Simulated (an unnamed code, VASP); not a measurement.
## Cross-check of TeWS between VASP and the unnamed code

One calculation is typed for both programs; each brings its own data sets. How far apart do they land? The structure shown is the start of the unnamed-code relaxation below; VASP solves that cell, so the two are compared at the walk's first step.

Main program and level: unnamed code; plane waves, with VASP 6.6.1 beside it; PBEsol with D3(BJ).

### Step 1. Set-up

The cell holds 3 atoms: 1 W, 1 S and 1 Te. Cell: a = 3.368 Å, b = 3.368 Å, c = 34.000 Å, α = 90.0°, β = 90.0°, γ = 120.0°. Vacuum lies along c.

### Step 2. The unnamed code: relaxation, PBEsol with D3(BJ)

The unnamed code runs on its PAW soft_1 files.

The two programs are compared at the cell with which this relaxation starts, whose forces are those of its first step.

The input, input.yaml:

```yaml
crystal:
  lattice:
    - [3.3675, 0.0, 0.0]
    - [-1.68375, 2.9163405472, 0.0]
    - [0.0, 0.0, 34.0]
  atoms:
    - { symbol: W, position: [0.3333333333, 0.6666666667, 0.5] }
    - { symbol: S, position: [0.6666666667, 0.3333333333, 0.5497058823] }
    - { symbol: Te, position: [0.6666666667, 0.3333333333, 0.4502941177] }
  periodic: [true, true, false]
kpoints:
  mp_grid: { grid: [9, 9, 1] }
hamiltonian:
  xc: pbesol
  dispersion: d3bj
  pseudopotentials: { kind: paw, paw: { folder: soft_1 }, xc_functional: pbe }
scf:
  occupations: { method: fermi_dirac, width: 0.02 }
relax:
  f_tol: 0.01
  max_steps: 100
  cell: {}
```

Launch:

```
> dft run input.yaml --threads 4 --pin off --max-ram 17510MiB --backend cpu --events-out ev --progress --plain --runs-dir out
```

Numbers of over 12 decimals in the logs are rounded to 6 here.

Log:

```text
Engine: dft, aarch64-unknown-linux-gnu
Pseudopotentials: kind: paw
Pseudopotential: W, paw, valence charge 14, recommended cutoff 420 eV (normal), soft_1/W.paw
Pseudopotential: S, paw, valence charge 6, recommended cutoff 420 eV (normal), soft_1/S.paw
Pseudopotential: Te, paw, valence charge 16, recommended cutoff 420 eV (normal), soft_1/Te.paw
Functional definition: PBEsol
  exchange = pbesol_x
  correlation = pbesol_c
Crystal: 3 atoms, lattice volume = 333.906 Å³
Basis set: ecut = 420 eV, 6581 PW (Γ), exchange–correlation on 48×48×480 points (8 copies of the dense FFT grid, shifted against one another)
Bands: 22, of which v1, the nominal top of the filled ones, is band 18 counted from 1 (17 counted from 0)
Symmetry: 6 space group operations
Space group: P3m1 (ITA 156), of the structure as read, at distance tolerance 6.9e-5 Å
k-points: 12 of 81 (time reversal used)
Non-local potential: W, projectors of the file, l = 0: 3, l = 1: 2, l = 2: 2, l = 3: 1
Non-local potential: S, projectors of the file, l = 0: 2, l = 1: 2, l = 2: 1
Non-local potential: Te, projectors of the file, l = 0: 2, l = 1: 2, l = 2: 2, l = 3: 1
PAW form: soft (Blöchl's): semilocal exchange-correlation on the pseudo side does not see the compensation charge
PAW frozen core: W, regenerated for the run's functional, and the local potential with it (the file was generated under x = pbe(κ = 0.804, μ = 0.219515), c = pbe(β = 0.066725))
PAW frozen core: S, regenerated for the run's functional, and the local potential with it (the file was generated under x = pbe(κ = 0.804, μ = 0.219515), c = pbe(β = 0.066725))
PAW frozen core: Te, regenerated for the run's functional, and the local potential with it (the file was generated under x = pbe(κ = 0.804, μ = 0.219515), c = pbe(β = 0.066725))
PAW one-centre angular grid: W, 590 points (default); XC on 64 Gauss nodes
PAW one-centre angular grid: S, 110 points (default); XC on 64 Gauss nodes
PAW one-centre angular grid: Te, 590 points (default); XC on 64 Gauss nodes
Initial density: superposition of atomic densities (neutral atoms: chi_scale 0, normalization atom)
Initial wavefunctions: pseudopotential atomic-orbital guess
Functional: x = pbesol(κ = 0.804, μ = 0.123457), c = pbesol(β = 0.046)
SCF iter   1: F=—  HF=-18045.958969 eV  |F-HF|=—  |Δ(HF+E_count)|=         —  Δρ=1.53e-2  dr2=1.93e0  ethr=3.10e-3  ⟨swp⟩=20.0  Hψ=2627  notcnv=0
preconditioner: auto → Resta (q_TF=auto, 1.882 Å⁻¹)  ε∞=2.2  [insulator: Δε(μ)=1.303 eV  Ē_g=7.955 eV  σ=0.020 eV  W_gap=1.00  n_scr=20 (ndim 8)  ℏωp=8.6 eV  f_vac=0.775  D(μ)=0.00/eV (n_scr^D=0)  ε∞_Penn≈2.2  vacuum switching on, ρ_ref=4.6e-3 e/Å³]
SCF iter   2: F=—  HF=-18045.808469 eV  |F-HF|=—  |Δ(HF+E_count)|=   1.51e-1  Δρ=9.76e-3  dr2=2.58e0  ethr=3.10e-3  ⟨swp⟩=5.2  Hψ=746  notcnv=0
SCF iter   3: F=—  HF=-18045.635597 eV  |F-HF|=—  |Δ(HF+E_count)|=   1.73e-1  Δρ=6.93e-3  dr2=6.98e-1  ethr=3.10e-3  ⟨swp⟩=4.5  Hψ=534  notcnv=0
SCF iter   4: F=—  HF=-18045.577670 eV  |F-HF|=—  |Δ(HF+E_count)|=   5.79e-2  Δρ=3.33e-3  dr2=1.24e-1  ethr=1.94e-3  ⟨swp⟩=2.6  Hψ=457  notcnv=0
SCF iter   5: F=—  HF=-18045.563638 eV  |F-HF|=—  |Δ(HF+E_count)|=   1.40e-2  Δρ=1.34e-3  dr2=6.21e-3  ethr=3.44e-4  ⟨swp⟩=3.8  Hψ=530  notcnv=0
SCF iter   6: F=—  HF=-18045.563648 eV  |F-HF|=—  |Δ(HF+E_count)|=   1.07e-5  Δρ=4.72e-4  dr2=4.87e-4  ethr=1.73e-5  ⟨swp⟩=3.4  Hψ=608  notcnv=0
SCF iter   7: F=—  HF=-18045.563729 eV  |F-HF|=—  |Δ(HF+E_count)|=   8.04e-5  Δρ=1.15e-4  dr2=4.97e-5  ethr=1.35e-6  ⟨swp⟩=3.6  Hψ=584  notcnv=0
SCF iter   8: F=—  HF=-18045.563701 eV  |F-HF|=—  |Δ(HF+E_count)|=   2.78e-5  Δρ=2.68e-5  dr2=2.84e-6  ethr=1.38e-7  ⟨swp⟩=3.0  Hψ=511  notcnv=0
SCF iter   9: F=—  HF=-18045.563704 eV  |F-HF|=—  |Δ(HF+E_count)|=   3.53e-6  Δρ=6.49e-6  dr2=1.46e-7  ethr=7.90e-9  ⟨swp⟩=3.9  Hψ=606  notcnv=0
SCF iter  10: F=-18045.563704 eV  HF=-18045.563704 eV  |F-HF|=1.68e-9  |Δ(HF+E_count)|=   6.10e-8  Δρ=1.71e-6  dr2=1.54e-8  ethr=2.78e-10  ⟨swp⟩=8.0  Hψ=1304  notcnv=0
SCF 1 converged in 10 iterations: F = -18045.563704 eV  dr2 = 1.54e-8
  greatest PAW one-centre occupation: 0.999 electrons in one spin orbital (limit 2), on the W atom at site 0 (counted from 0), in its partial waves of l = 0
relax step   1: F+E_penalty+E_count = -18045.56370445 eV  Δ(F+E_penalty+E_count) = +0.000e0 eV  max|allowed force component| = 5.697e0 eV/Å  Δτ_max = 0.0000 Å  P = -1.769 N/m  Ω = 333.906 Å³  fix = [c, alpha, beta]  reactions: c -0.000 N/m  (10 SCF iters, dr2 threshold 1.00e-7 eV, accepted)
[...]
relax step   3: F+E_penalty+E_count = -18046.21209908 eV  Δ(F+E_penalty+E_count) = -1.244e-1 eV  max|allowed force component| = 4.690e-1 eV/Å  Δτ_max = 0.0436 Å  P = -1.025 N/m  Ω = 318.756 Å³  energy of the carried Pulay correction = +8.633e-4 eV  fix = [c, alpha, beta]  reactions: c -0.000 N/m  (10 SCF iters, dr2 threshold 3.00e-7 eV, accepted)
[...]
relax step   4: F+E_penalty+E_count = -18046.21992791 eV  Δ(F+E_penalty+E_count) = -7.829e-3 eV  max|allowed force component| = 1.619e-1 eV/Å  Δτ_max = 0.0301 Å  P = +0.426 N/m  Ω = 317.169 Å³  energy of the carried Pulay correction = +9.561e-4 eV  fix = [c, alpha, beta]  reactions: c +0.000 N/m  (8 SCF iters, dr2 threshold 3.00e-7 eV, accepted)
[...]
relax step   5: F+E_penalty+E_count = -18046.22106356 eV  Δ(F+E_penalty+E_count) = -1.136e-3 eV  max|allowed force component| = 6.390e-3 eV/Å  Δτ_max = 0.0080 Å  P = -0.022 N/m  Ω = 317.671 Å³  energy of the carried Pulay correction = +9.267e-4 eV  fix = [c, alpha, beta]  reactions: c -0.000 N/m  (6 SCF iters, dr2 threshold 3.00e-7 eV, accepted)
[...]
relax step   6: F+E_penalty+E_count = -18046.22017083 eV  Δ(F+E_penalty+E_count) = +8.927e-4 eV  max|allowed force component| = 6.072e-3 eV/Å  Δτ_max = 0.0000 Å  P = -0.023 N/m  Ω = 317.671 Å³  fix = [c, alpha, beta]  reactions: c -0.000 N/m  stress off target by 2.33e-2 N/m on what of the cell is left free  SCF on the basis re-selected at this cell (its energy is not comparable with the rows above)  (8 SCF iters)
basis re-selected at this cell: Δ(F+E_penalty+E_count) = +8.927e-4 eV, ΔP = -0.002 N/m vs the last step (what re-selecting the basis moved, of the pressure what is left beyond the Pulay correction that the steps carried, after the strain that the cell walked since its last selection, with what the two solves' SCF thresholds leave and, on support functions, any second-order correction that the steps lacked; it is no m [...]
SCF converged after 8 iterations
Free energy (F): -18046.220171 eV
Harris-Foulkes:  -18046.220171 eV  (|F-HF|=8.73e-11)
Internal energy: -18046.220171 eV  (E = F + TS)
E sigma→0 (E₀):  -18046.220171 eV
Fermi energy:    -4.430229 eV
--- Per-component energies (eV) ---
  E_band       = -1019.776175
  E_kinetic    = 703.589890
  E_local      = -89072.777100  (includes V_loc(G=0)·N_el)
  E_nonlocal   = 81.477946
  E_hartree    = 44128.545092
  E_xc         = -476.530625
  E_vxc        = -417.098228  (∫ρ·V_xc dr)
  E_paw        = -13638.196629  (= ΣΔE_a)
  E_vpaw       = -572.059011  (= ΣTr[D̂ρ^β])
  E_aug_tail   = 0.000230  (compensation charges beyond the density's cutoff)
  E_ewald      = 40227.936794
  E_disp       = -0.924386  (pairwise vdW)
  E_core_change = 0.658618  (= ΣΔE_core)
  E_smearing   = -0.000000  (= −TS)
  E_closure    = 0.000000  (closes the sum)
  Σ components = -18046.220171   (vs F -18046.220171, Δ=0.00e0)
--- Forces (eV/Å), atoms counted from 1 ---
  atom   1  W      0.00000000     0.00000000     0.00044112
  atom   2  S      0.00000000     0.00000000    -0.00607183
  atom   3  Te    -0.00000000    -0.00000000     0.00563111
  max |Σ_I F_I| component: 4.05e-7 eV/Å
--- 2D stress c σ (N/m, compression-positive) ---
       -0.023326      -0.000000       0.000000
       -0.000000      -0.023326       0.000000
        0.000000       0.000000      -0.000000
  P = ½ c Tr σ = -0.0233 N/m
--- Relaxed structure (5 steps of the walk, 5 accepted, 1 SCFs on fresh bases) ---
  F+E_penalty+E_count = -18046.22017083 eV   max|allowed force component| = 6.072e-3 eV/Å   (the final SCF, on the basis selected at the relaxed cell)
  cell:  # Å, volume = 317.6707 Å³
    - [3.284610, 0, 0]
    - [-1.642305, 2.844556, 0]
    - [0, 0, 34.0]
  atoms:
    - { symbol: W, position: [0.333333, 0.666667, 0.504199] }
    - { symbol: S, position: [0.666667, 0.333333, 0.547919] }
    - { symbol: Te, position: [0.666667, 0.333333, 0.447883] }
```

Run time: 12 s. Hardware: 4 threads of Arm Neoverse V2, shared host; peak memory 0.59 GiB.

In the SCF lines HF is the Harris–Foulkes energy and dr2 the Hartree energy of the density residual, in eV; the loop may stop once dr2 is under the threshold and the program's other checks hold. Hψ counts applications of the Hamiltonian.

### Step 3. VASP: single point, PBEsol with D3(BJ), start cell

The same cell, functional, mesh and smearing now go to VASP, with its own data sets.

Lines of VASP's logs that name or quote its potential files are left out.

The input, INCAR:

```
SYSTEM = TeWS
PREC = Accurate
ENCUT = 520
EDIFF = 1E-06
NELM = 120
ISMEAR = -1
SIGMA = 0.02
LREAL = .FALSE.
ALGO = Normal
GGA = PS
IVDW = 12
NBANDS = 15
LASPH = .TRUE.
LORBIT = 11
LWAVE = .FALSE.
LCHARG = .FALSE.
ISIF = 2
LDIPOL = .TRUE.
IDIPOL = 3
DIPOL = 0.5 0.5 0.5
LVHAR = .TRUE.
GGA_COMPAT = .FALSE.
EFERMI = MIDGAP
NELMDL = -8
KPAR = 2
```

The input, POSCAR:

```
TeWS
1.0
    3.3675000000      0.0000000000      0.0000000000
   -1.6837500000      2.9163410000      0.0000000000
    0.0000000000      0.0000000000     34.0000000000
W S Te
1 1 1
Direct
    0.3333332762      0.6666665524      0.5000000000
    0.6666667238      0.3333334476      0.5497058824
    0.6666667238      0.3333334476      0.4502941176
```

The input, KPOINTS:

```
Automatic mesh
0
Gamma
9 9 1
0 0 0
```

Potentials, in the order of the species: W, S and Te (PBE family, release 64).

Launch:

```
> mpirun -np 2 vasp_std
```

Log:

```text
[banner, memory and clock lines left out]
running    2 mpi-ranks, on    1 nodes
 distrk:  each k-point on    1 cores,    2 groups
 distr:  one band on    1 cores,    1 groups

 POSCAR found type information on POSCAR W S Te
 POSCAR found :  3 types and       3 ions
|                                                                             |
|               ----> ADVICE to this user running VASP <----                  |
|                                                                             |
|     You enforced a specific xc type in the INCAR file but a different       |
|     [... a line on the potential file left out ...]
|     I HOPE YOU KNOW WHAT YOU ARE DOING!                                     |
|                                                                             |

 LDA part: xc-table for (Slater+PW92), standard interpolation
 POSCAR, INCAR and KPOINTS ok, starting setup
 FFT: planning ... GRIDC
 FFT: planning ... GRID_SOFT
 FFT: planning ... GRID
 WAVECAR not read
 entering main loop
       N       E                     dE             d eps       ncg     rms          rms(c)
DAV:   1     0.133655645308E+03    0.13366E+03   -0.53760E+03   360   0.821E+02
DAV:   2    -0.600204613762E+01   -0.13966E+03   -0.12804E+03   641   0.145E+02
DAV:   3    -0.229910219674E+02   -0.16989E+02   -0.16851E+02   479   0.655E+01
DAV:   4    -0.234408325298E+02   -0.44981E+00   -0.44635E+00   502   0.135E+01
DAV:   5    -0.234526211841E+02   -0.11789E-01   -0.11785E-01   489   0.218E+00
DAV:   6    -0.234531869207E+02   -0.56574E-03   -0.56573E-03   558   0.443E-01
DAV:   7    -0.234531926905E+02   -0.57698E-05   -0.57697E-05   504   0.410E-02
DAV:   8    -0.234531927847E+02   -0.94166E-07   -0.94200E-07   429   0.494E-03    0.228E+01
DAV:   9    -0.226140903694E+02    0.83910E+00   -0.22783E+00   581   0.119E+01    0.103E+01
DAV:  10    -0.225470516352E+02    0.67039E-01   -0.18694E+00   472   0.103E+01    0.531E+00
DAV:  11    -0.223542143334E+02    0.19284E+00   -0.28866E-01   516   0.538E+00    0.584E-01
DAV:  12    -0.223585050666E+02   -0.42907E-02   -0.69609E-02   479   0.164E+00    0.474E-01
DAV:  13    -0.223579915517E+02    0.51351E-03   -0.19629E-03   530   0.318E-01    0.393E-01
DAV:  14    -0.223575488567E+02    0.44269E-03   -0.14198E-03   472   0.226E-01    0.214E-01
[...]
DAV:  19    -0.223575020040E+02   -0.10372E-03   -0.83976E-06   416   0.166E-02    0.105E-02
DAV:  20    -0.223576551475E+02   -0.15314E-03   -0.13596E-05   451   0.179E-02    0.122E-02
DAV:  21    -0.223576808549E+02   -0.25707E-04   -0.83543E-07   436   0.529E-03    0.927E-03
DAV:  22    -0.223577209207E+02   -0.40066E-04   -0.16681E-06   375   0.702E-03    0.380E-03
DAV:  23    -0.223577307349E+02   -0.98142E-05   -0.26010E-07   383   0.329E-03    0.353E-03
DAV:  24    -0.223577390019E+02   -0.82670E-05   -0.11819E-07   313   0.180E-03    0.147E-03
DAV:  25    -0.223577489250E+02   -0.99231E-05   -0.36282E-07   344   0.173E-03    0.213E-03
DAV:  26    -0.223577496529E+02   -0.72793E-06   -0.18747E-08   383   0.661E-04
   1 F= -.23239016E+02 E0= -.23239016E+02  d E =-.340863E-16
```

Parts of OUTCAR (step 3):

```text
ion  position               nearest neighbor table
   1  0.333  0.667  0.500-   2 2.58   3 2.58   2 2.58   3 2.58   2 2.58   3 2.58
   2  0.667  0.333  0.550-   1 2.58   1 2.58   1 2.58
   3  0.667  0.333  0.450-   1 2.58   1 2.58   1 2.58

  LATTYP: Found a hexagonal cell.
 ALAT       =     3.3675000000
 C/A-ratio  =    10.0965107647

 Subroutine GETGRP returns: Found  6 space group operations
 (whereof  6 operations were pure point group operations)

The static configuration has the point symmetry C_3v.

 Found     12 irreducible k-points:

   k-points           NKPTS =     12   k-points in BZ     NKDIM =     12   number of bands    NBANDS=     15

   dimension x,y,z NGX =    28 NGY =   28 NGZ =  256
   dimension x,y,z NGXF=    56 NGYF=   56 NGZF=  512

   ENCUT  =  520.0 eV  38.22 Ry    6.18 a.u.   6.26  6.26 63.22*2*pi/ulx,y,z

   NELECT =      18.0000    total number of electrons

 k-points in reciprocal lattice and weights: Automatic mesh
   0.00000000  0.00000000  0.00000000       0.012
   0.11111111  0.00000000  0.00000000       0.074
   0.22222222  0.00000000  0.00000000       0.074
   0.33333333  0.00000000  0.00000000       0.074
   0.44444444  0.00000000  0.00000000       0.074
   0.11111111  0.11111111  0.00000000       0.074
   0.22222222  0.11111111  0.00000000       0.148
   0.33333333  0.11111111  0.00000000       0.148
   0.44444444  0.11111111  0.00000000       0.074
   0.22222222  0.22222222  0.00000000       0.074
   0.33333333  0.22222222  0.00000000       0.148
   0.33333333  0.33333333  0.00000000       0.025

 dipolmoment           0.000000      0.000000      0.051561 electrons x Angstroem

 average (electrostatic) potential at core
       1 -48.4123       2 -94.4080       3 -97.0281

 E-fermi :  -2.4355

 k-point     1 :       0.0000    0.0000    0.0000
  band No.  band energies     occupation
    ...
      5      -5.3629      2.00000
      6      -5.0701      2.00000
      7      -4.2446      2.00000
      8      -4.2446      2.00000
      9      -3.4707      2.00000
     10      -0.9705      0.00000
     11      -0.9705      0.00000
     12       1.1612      0.00000
     13       1.2494      0.00000
     14       1.2494      0.00000
    ...

 k-point     2 :       0.1111    0.0000    0.0000
  band No.  band energies     occupation
    ...
      5      -5.4413      2.00000
      6      -5.2013      2.00000
      7      -4.5086      2.00000
      8      -4.1842      2.00000
      9      -3.5374      2.00000
     10      -1.1975      0.00000
     11      -0.9087      0.00000
     12       0.3741      0.00000
     13       1.1508      0.00000
     14       1.4903      0.00000
    ...

 k-point     3 :       0.2222    0.0000    0.0000
  band No.  band energies     occupation
    ...
      5      -6.2323      2.00000
      6      -5.1238      2.00000
      7      -4.7045      2.00000
      8      -4.4527      2.00000
      9      -3.8768      2.00000
     10      -1.3022      0.00000
     11      -0.9677      0.00000
     12      -0.2787      0.00000
     13       1.1436      0.00000
     14       2.0651      0.00000
    ...

 Edisp (eV)   -0.88127

  Total      -1.24578    -1.24578     0.27687     0.00000    -0.00000     0.00000
  in kB      -5.97761    -5.97761     1.32848     0.00000    -0.00000     0.00000
  external pressure =       -3.54 kB  Pullay stress =        0.00 kB

  energy-cutoff  :      520.00
  volume of cell :      333.91
      direct lattice vectors                 reciprocal lattice vectors
     3.367500000  0.000000000  0.000000000     0.296956199  0.171447715  0.000000000
    -1.683750000  2.916341000  0.000000000     0.000000000  0.342895430  0.000000000
     0.000000000  0.000000000 34.000000000     0.000000000  0.000000000  0.029411765

 POSITION                                       TOTAL-FORCE (eV/Angst)
 -----------------------------------------------------------------------------------
      0.00000      1.94423     17.00000        -0.000000      0.000000      5.689890
      1.68375      0.97211     18.69000         0.000000     -0.000000     -2.758070
      1.68375      0.97211     15.31000        -0.000000      0.000000     -2.931820
 -----------------------------------------------------------------------------------
    total drift:                                0.000000     -0.000266     -0.000536

  FREE ENERGIE OF THE ION-ELECTRON SYSTEM (eV)
  ---------------------------------------------------
  free  energy   TOTEN  =       -23.2390158054 eV

  energy  without entropy=      -23.2390158054  energy(sigma->0) =      -23.23901581

 vacuum level on the upper side and lower side of the slab         2.722         1.772

 total charge
# of ion       s       p       d       tot
------------------------------------------
    1        0.530   0.590   4.212   5.331
    2        1.358   2.243   0.000   3.600
    3        1.381   2.099   0.100   3.580
--------------------------------------------------
tot          3.268   4.931   4.312  12.511

[... 3 further parts left out ...]
```

This run has no spin polarisation, so a moment on W, if there is one, isn't seen. The data set W keeps the semicore shell frozen, which is cheaper and a little less accurate.

### Step 4. Side by side

Known differences besides the potentials themselves: the unnamed code cuts the interaction across the vacuum, VASP repeats the sheet with a dipole correction (LDIPOL); the data sets hold 36 valence electrons in the unnamed code (on its PAW soft_1 files) and 18 in VASP; the cutoff is 420 eV in the unnamed code and 520 eV in VASP; the unnamed code makes its cores anew for this functional, VASP keeps those of its PBE data sets. Total energies have different zeros and are not compared.

Forces (eV/Å; atoms numbered as in POSCAR):

```csv
atom,"unnamed code x, y, z","VASP x, y, z"
W1,"0.000, 0.000, 5.697","0.000, 0.000, 5.690"
S2,"0.000, 0.000, -2.716","0.000, 0.000, -2.758"
Te3,"0.000, 0.000, -2.981","0.000, 0.000, -2.932"
```

The forces differ by 22 meV/Å r.m.s., which is 0.9 % of the r.m.s. force of 2.323 eV/Å (both taken over all components). Where the cell holds vacuum, a pressure given here is an average over it and none of the material.

### Step 5. What came out

- r.m.s. force difference (single point, PBEsol with D3(BJ), start cell): 0.93 % of the r.m.s. force

What this shows: The r.m.s. force difference is 0.93 % of the r.m.s. force (single point, PBEsol with D3(BJ), start cell), within the 3 % picked in this series as the mark of a large difference. The data sets hold unlike numbers of valence electrons (36 in the unnamed code and 18 in VASP), so part of the differences may come from the potentials. Such differences can come from data sets, numerical settings and the points named under the comparisons, not from the functional's error against experiment.

[Lines on the potential files, build, host, timing and source positions are cut from VASP's logs without a mark.]

[Logs are printed without paths, hosts, clocks, repeated set-up lines and the standing remarks that a program may print on its own settings, such as how far it seeks lower states.]

[Hosts, paths, dates, database ids (printed as entryN), source tags and the programs' standing remarks are cut or masked in the printed files.]

[VASP runs that did not converge can be left out without a line of their own.]
